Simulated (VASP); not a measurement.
OSZICAR of a VASP run on ZrS3 (space group P2_1/m):

OSZICAR:
```
       N       E                     dE             d eps       ncg     rms          rms(c)
DAV:   1     0.335987382100E+03    0.33599E+03   -0.22276E+04   936   0.100E+03
DAV:   2    -0.286371537931E+02   -0.36462E+03   -0.35715E+03  1088   0.284E+02
DAV:   3    -0.584991775926E+02   -0.29862E+02   -0.29691E+02  1252   0.714E+01
DAV:   4    -0.604755693052E+02   -0.19764E+01   -0.19738E+01  1392   0.162E+01
DAV:   5    -0.605409325783E+02   -0.65363E-01   -0.65358E-01  1216   0.228E+00    0.250E+01
DAV:   6    -0.568163930301E+02    0.37245E+01   -0.14977E+01  1000   0.150E+01    0.126E+01
DAV:   7    -0.566301749219E+02    0.18622E+00   -0.15361E+00  1368   0.498E+00    0.516E+00
DAV:   8    -0.566099638679E+02    0.20211E-01   -0.18250E-01  1092   0.192E+00    0.103E+00
DAV:   9    -0.566059576518E+02    0.40062E-02   -0.17897E-02  1216   0.641E-01    0.682E-01
DAV:  10    -0.566057015735E+02    0.25608E-03   -0.75529E-03  1152   0.391E-01    0.348E-01
DAV:  11    -0.566055083511E+02    0.19322E-03   -0.10598E-03  1064   0.142E-01    0.736E-02
DAV:  12    -0.566055149897E+02   -0.66386E-05   -0.84286E-05  1144   0.423E-02    0.376E-02
DAV:  13    -0.566055167118E+02   -0.17222E-05   -0.77650E-06  1112   0.117E-02    0.136E-02
DAV:  14    -0.566055164373E+02    0.27456E-06   -0.55972E-06   992   0.984E-03
   1 F= -.56605516E+02 E0= -.56605516E+02  d E =-.485978E-35
```

Task: Which electronic solver shows in the log?

Result: It is blocked Davidson (ALGO = Normal, or the opening steps of other solvers). The INCAR had ALGO = Normal.

Task: Can the final energy be trusted as converged?

Result: The calculation finished and met its thresholds. It stopped with EDIFF = 1E-6, NELM = 100 (LDA (Ceperley-Alder, Perdew-Zunger), plane waves, VASP's LDA PAW potentials (set 64)).

The structure comes from a computed database's ZrS3 entry; how it stands against other phases isn't given here. The cell was scaled from that entry's and not relaxed at this level, so the energy is that of a strained crystal (pressure about -8.5 GPa), not of ZrS3 at equilibrium. The k-mesh is coarse (spacing up to 0.42 per Å, 2π included), so the numbers may not be converged in it. The run is one of a series of settings (KPOINTS 3×4×2 Γ-centred mesh against the base run), some of them coarse on purpose.
